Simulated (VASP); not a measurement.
Computed with PBE GGA, VASP's PBE PAW potentials (set 64) (plane waves; VASP 6.6.1).

VASP ran on this input.

**KPOINTS**
```
Regular mesh
0
Gamma
  1 1 1
0 0 0
```

### POSCAR
```
O47Si24
1
   10.0113141642     0.0000000000     0.0000000000
   -5.0056570820     8.6700526472     0.0000000000
    0.0000000000     0.0000000000    10.9995283526
Si O
24 47
Direct
  0.2619973300   0.2605400904   0.9980099623
  0.2383663176   0.0036576138   0.1732757225
  0.9996264157   0.2353794598   0.3364597467
  0.2796424866   0.2512302369   0.4945045191
  0.2313634985   0.9971736688   0.6688187930
  0.0051025602   0.2392835603   0.8246310080
  0.2645552462   0.7660587088   0.0077665465
  0.2385239899   0.4987581924   0.1691541142
  0.9956344785   0.7322305020   0.3296007792
  0.2610871404   0.7612583102   0.4971831613
  0.2503831944   0.4945775412   0.6561476490
  0.9976762567   0.7391143864   0.8408576982
  0.7695557254   0.2674430349   0.9956206094
  0.7439146656   0.0052371743   0.1664115859
  0.4762571443   0.2682473992   0.3416691486
  0.7500060668   0.2651674684   0.5004233446
  0.7345082134   0.0005978708   0.6634182801
  0.4988717993   0.2332159934   0.8329046110
  0.7584752655   0.7608560867   0.0005850672
  0.7358645634   0.4927019185   0.1605930241
  0.5019761155   0.7429587272   0.3331381710
  0.7607870625   0.7586866712   0.5007489986
  0.7435143822   0.4991067759   0.6721685637
  0.4980454707   0.7372137993   0.8328578467
  0.1270753863   0.2107349189   0.4056641443
  0.2896018887   0.4180958972   0.0639852122
  0.0806520111   0.3728613280   0.2351115156
  0.2020450589   0.1219085963   0.0966976741
  0.3560080883   0.0897923178   0.2836907021
  0.1303468802   0.2073090928   0.8927305741
  0.3154520419   0.4199794422   0.5589533700
  0.0879557190   0.3686797514   0.7194411310
  0.1945810548   0.1234884539   0.6112277977
  0.4229279173   0.2950900537   0.9339080400
  0.3665475353   0.0725162270   0.7732672146
  0.1253780053   0.7035378337   0.3946786441
  0.3052219740   0.9256515820   0.0766082498
  0.0738598892   0.8647055016   0.2251924729
  0.2076945420   0.6280913623   0.1069023157
  0.4232884144   0.8035116722   0.4315520255
  0.3757764180   0.5839217698   0.2685911599
  0.1273187435   0.7144073907   0.9084134346
  0.2844344320   0.9138287785   0.5672572145
  0.0731468581   0.8638110771   0.7320754227
  0.2157319433   0.6214816984   0.5931208447
  0.4176564312   0.7901563572   0.9366356961
  0.3747340120   0.5784793780   0.7663055725
  0.6050937034   0.2362332998   0.4182154456
  0.8064074959   0.4319023352   0.0528437195
  0.5783698511   0.3506518867   0.2100619911
  0.7235134860   0.1407668401   0.1039188378
  0.8968994838   0.2788206231   0.4255453249
  0.8819281639   0.0750767445   0.2659865153
  0.6271039036   0.2024731769   0.8986000084
  0.8140899433   0.4272728197   0.5761466613
  0.5804961646   0.3631843164   0.7266447674
  0.6972931574   0.1243445946   0.5995514132
  0.9253667549   0.2965603245   0.9257450470
  0.8722292223   0.0807733322   0.7633329857
  0.6240696832   0.7053051652   0.4001993900
  0.7860084935   0.9204958210   0.0601978317
  0.5847477332   0.8796602680   0.2322924617
  0.7065086104   0.6264606911   0.1020099709
  0.9173456290   0.7883267279   0.4332892493
  0.8657828722   0.5718201862   0.2680528812
  0.6255394064   0.7046739165   0.8965007271
  0.7880248995   0.9177678633   0.5626953047
  0.5780090251   0.8740357313   0.7319844776
  0.7136712577   0.6271675694   0.6054307988
  0.9218183083   0.8018611295   0.9393691176
  0.8648581174   0.5761509657   0.7842446927
```

### INCAR
```
ISPIN = 2
ISYM = 0
LASPH = .TRUE.
NUPDOWN = 1
EDIFF = 1E-6   # SCF stop (eV)
LREAL = Auto   # projection in real space or not
ALGO = Fast
ISMEAR = 0
LORBIT = 11   # lm-projected
NELM = 100   # most electronic steps
LCHARG = .FALSE.
GGA = PE   # PBE
NELMIN = 4
SYSTEM = O47Si24
PREC = Normal
LWAVE = .TRUE.
NELECT = 379.0
ENCUT = 400
SIGMA = 0.05   # width (eV)
LHYPERFINE = .TRUE.
```

POTCAR, in this order: Si O (PBE.64 set). Program: vasp_gam. Read from the step before: WAVECAR. The INCAR's line for the spin-polarised start is left out here.

Output

### OSZICAR
```
       N       E                     dE             d eps       ncg     rms          rms(c)
DAV:   1    -0.553710279325E+03   -0.55371E+03   -0.27593E-05  1176   0.279E-02    0.503E-03
RMM:   2    -0.553710279006E+03    0.31869E-06   -0.84540E-06   918   0.665E-03    0.315E-03
RMM:   3    -0.553710278450E+03    0.55608E-06   -0.15500E-06   688   0.247E-03    0.161E-03
RMM:   4    -0.553710278122E+03    0.32854E-06   -0.94875E-07   678   0.160E-03
   1 F= -.55371028E+03 E0= -.55371028E+03  d E =-.584624E-13  mag=     1.0000
```

**OUTCAR**
```
------------------------ aborting loop because EDIFF is reached ----------------------------------------
  FORCE on cell =-STRESS in cart. coord.  units (eV):
  Direction    XX          YY          ZZ          XY          YZ          ZX
  --------------------------------------------------------------------------------------
  Total      -20.5886848    -18.0590194    -16.6672418      1.8375642     -0.9753256     -0.6663232
  in kB      -34.5503379    -30.3052491    -27.9696756      3.0836580     -1.6367159     -1.1181720
  external PRESSURE =     -30.9417542 kB  Pullay stress =       0.0000000 kB
  volume of cell :      954.74
      direct lattice vectors                 reciprocal lattice vectors
    10.011314164  0.000000000  0.000000000     0.099886986  0.057669777  0.000000000
    -5.005657082  8.670052647  0.000000000     0.000000000  0.115339553  0.000000000
     0.000000000  0.000000000 10.999528353     0.000000000  0.000000000  0.090912989
 POSITION                                       TOTAL-FORCE (eV/Angst)
 -----------------------------------------------------------------------------------
      1.31876      2.25890     10.97764        -0.030435     -0.015152     -0.028457
      2.36805      0.03171      1.90595        -0.003835     -0.004359     -0.030756
      8.82935      2.04075      3.70090        -0.070215     -0.024654      0.015710
      1.54202      2.17818      5.43932        -0.036493      0.004180      0.027574
     -2.67526      8.64555      7.35669         0.070250     -0.069851     -0.015849
     -1.14669      2.07460      9.07055        -0.040885     -0.014379      0.015289
     -1.18608      6.64177      0.08543         0.027587      0.022640     -0.084068
     -0.10867      4.32426      1.86062        -0.011690     -0.033722     -0.042307
      6.30231      6.34848      3.62545        -0.020163      0.064559      0.067157
     -1.19677      6.60015      5.46878        -0.023863     -0.004379      0.029180
      0.03098      4.28801      7.21731        -0.117219      0.011393      0.140828
      6.28830      6.40816      9.24904         0.059759     -0.032430     -0.055522
      6.36554      2.31875     10.95136         0.069475     -0.020740     -0.035267
      7.42135      0.04541      1.83045         0.008005      0.008456      0.030039
      3.42521      2.32572      3.75820        -0.001653     -0.015162      0.091579
      6.18121      2.29902      5.50442         0.048849     -0.060011      0.033076
      7.35040      0.00518      7.29729         0.018047      0.057974      0.022041
      3.82696      2.02199      9.16156         0.009575      0.001680      0.039895
      3.78475      6.59666      0.00644        -0.016028      0.083971      0.016518
      4.90067      4.27175      1.76645         0.021103      0.029448     -0.025123
      1.30644      6.44149      3.66436         0.068914      0.066167     -0.010482
      3.81875      6.57785      5.50800        -0.030755      0.056177     -0.021330
      4.94520      4.32728      7.39354        -0.007424     -0.015455     -0.006423
      1.29585      6.39168      9.16104        -0.030110      0.008623     -0.036798
      0.21732      1.82708      4.46211         0.006996      0.030842      0.054725
      0.80645      3.62491      0.70381         0.003955      0.023232      0.049260
     -1.05898      3.23273      2.58612         0.012182      0.005420     -0.012253
      1.41250      1.05695      1.06363         0.068761     -0.039987      0.031475
      3.11464      0.77850      3.12046         0.007633     -0.033242     -0.017382
      0.26723      1.79738      9.81962         0.015577      0.014153      0.066407
      1.05582      3.64124      6.14822         0.113860     -0.106592     -0.038844
     -0.96493      3.19647      7.91351         0.016041     -0.004626     -0.019693
      1.32987      1.07065      6.72322        -0.067362      0.020542      0.048452
      2.75694      2.55845     10.27255         0.006204     -0.027133     -0.019292
      3.30663      0.62872      8.50557         0.009681     -0.000621     -0.050673
     -2.26647      6.09971      4.34128         0.006787      0.044548      0.029716
     -1.57782      8.02545      0.84265         0.008882      0.022568     -0.002312
     -3.58898      7.49704      2.47701        -0.013641     -0.006056      0.041291
     -1.06471      5.44559      1.17588        -0.005674     -0.055073     -0.010534
      0.21557      6.96649      4.74687        -0.053443     -0.050669      0.035823
      0.83910      5.06263      2.95438         0.000247     -0.058845     -0.071004
     -2.30145      6.19395      9.99212         0.014673     -0.013804     -0.056999
     -1.72675      7.92294      6.23956        -0.014584     -0.009943      0.008266
     -3.59165      7.48929      8.05248         0.027533      0.018768     -0.000476
     -0.95116      5.38828      6.52405        -0.038131      0.048112     -0.086748
      0.22604      6.85070     10.30255         0.085413     -0.005468     -0.011243
      0.85591      5.01545      8.42900        -0.001391      0.008716      0.007155
      4.87528      2.04816      4.60017        -0.038134      0.015381      0.016936
      5.91124      3.74462      0.58126        -0.055123      0.085880      0.061382
      4.03500      3.04017      2.31058         0.049442      0.029625     -0.018587
      6.53869      1.22046      1.14306        -0.029163     -0.014830      0.004065
      7.58346      2.41739      4.68080        -0.047618      0.039056     -0.031576
      8.45345      0.65092      2.92573        -0.008990      0.043076      0.004018
      5.26462      1.75545      9.88418        -0.072191      0.038082     -0.014722
      6.01133      3.70448      6.33734        -0.015609     -0.054230     -0.031325
      3.99355      3.14883      7.99275        -0.059559      0.034386      0.049545
      6.35839      1.07807      6.59478         0.001684      0.085806     -0.101832
      7.77966      2.57119     10.18276        -0.045007      0.022975      0.007991
      8.32784      0.70031      8.39630        -0.021831     -0.052220      0.018746
      2.71724      6.11503      4.40200         0.059269     -0.010384      0.013888
      3.26129      7.98075      0.66215         0.044962     -0.058484     -0.030644
      1.45082      7.62670      2.55511        -0.004381     -0.052446     -0.002628
      3.93723      5.43145      1.12206        -0.010309      0.009242      0.024948
      5.23774      6.83483      4.76598         0.069727      0.019830     -0.063291
      5.80529      4.95771      2.94846         0.016241      0.060555      0.025704
      2.73512      6.10956      9.86109         0.046503     -0.001173      0.005922
      3.29513      7.95710      6.18938         0.054726     -0.054087     -0.010367
      1.41151      7.57794      8.05148        -0.022648     -0.085507      0.045739
      4.00540      5.43758      6.65945        -0.090455     -0.014499     -0.043406
      5.21477      6.95218     10.33262        -0.019346     -0.039194      0.002175
      5.77435      4.99526      8.62632         0.026813      0.023346     -0.044300
 -----------------------------------------------------------------------------------
    total drift:                                0.041500     -0.014909      0.041415
  FREE ENERGIE OF THE ION-ELECTRON SYSTEM (eV)
  ---------------------------------------------------
  free  energy   TOTEN  =      -553.7102781216 eV

  energy  without entropy=     -553.7102781216  energy(sigma->0) =     -553.71027812

 total charge

# of ion       s       p       d       tot
------------------------------------------
    1        0.636   0.976   0.000   1.613
    2        0.639   0.974   0.000   1.612
    3        0.636   0.978   0.000   1.614
    4        0.713   0.841   0.000   1.554
    5        0.641   0.978   0.000   1.619
    6        0.638   0.983   0.000   1.621
    7        0.637   0.982   0.000   1.619
    8        0.637   0.982   0.000   1.619
    9        0.637   0.975   0.000   1.612
   10        0.636   0.979   0.000   1.615
   11        0.639   0.977   0.000   1.616
   12        0.642   0.994   0.000   1.636
   13        0.638   0.976   0.000   1.614
...
```
(Selected blocks of OUTCAR.)

File OUTCAR:
```
 val. band max:        5.5354253821   @ k =   0.0000   0.0000   0.0000

 cond. band min:       6.4077471615   @ k =   0.0000   0.0000   0.0000


 Fermi energy:         5.8058512517

 spin component 1

 k-point     1 :       0.0000    0.0000    0.0000
  band No.  band energies     occupation
      1     -18.6588      1.00000
      2     -18.2813      1.00000
      3     -18.2590      1.00000
      4     -18.2463      1.00000
      5     -18.2096      1.00000
      6     -18.2026      1.00000
      7     -18.0963      1.00000
      8     -18.0287      1.00000
      9     -17.8410      1.00000
     10     -17.8077      1.00000
     11     -17.7987      1.00000
     12     -17.7093      1.00000
     13     -17.6774      1.00000
     14     -17.5521      1.00000
     15     -17.3626      1.00000
     16     -17.2777      1.00000
     17     -17.2343      1.00000
     18     -17.2235      1.00000
     19     -17.2161      1.00000
     20     -17.1743      1.00000
     21     -17.1090      1.00000
     22     -16.7631      1.00000
     23     -16.7544      1.00000
     24     -16.7355      1.00000
     25     -16.7259      1.00000
     26     -16.7125      1.00000
     27     -16.7028      1.00000
     28     -16.6887      1.00000
     29     -16.6757      1.00000
     30     -16.6555      1.00000
     31     -16.6501      1.00000
     32     -16.6419      1.00000
     33     -16.6335      1.00000
     34     -16.6193      1.00000
     35     -16.6048      1.00000
     36     -16.5902      1.00000
     37     -16.5838      1.00000
     38     -16.5817      1.00000
     39     -16.5763      1.00000
     40     -16.5651      1.00000
     41     -16.5565      1.00000
     42     -16.5513      1.00000
     43     -16.4872      1.00000
     44     -16.0892      1.00000
     45     -16.0714      1.00000
     46     -15.9609      1.00000
     47     -15.8364      1.00000
     48      -8.7238      1.00000
     49      -7.8421      1.00000
...
```

This is a static run at fixed atoms and cell, and forces of up to 0.18 eV/Å remain. At this cut-off the stress carries a Pulay error, which pulls relaxed volumes low. The cell is charged, with a uniform compensating background.  The supercell is sampled at Γ alone, which is coarse: total energies, pressure and levels can be off, energies of defects by several tenths of an eV. The run has a spin-polarised start.

The cell is a supercell of α-quartz (SiO₂) with one oxygen vacancy, charge -1.
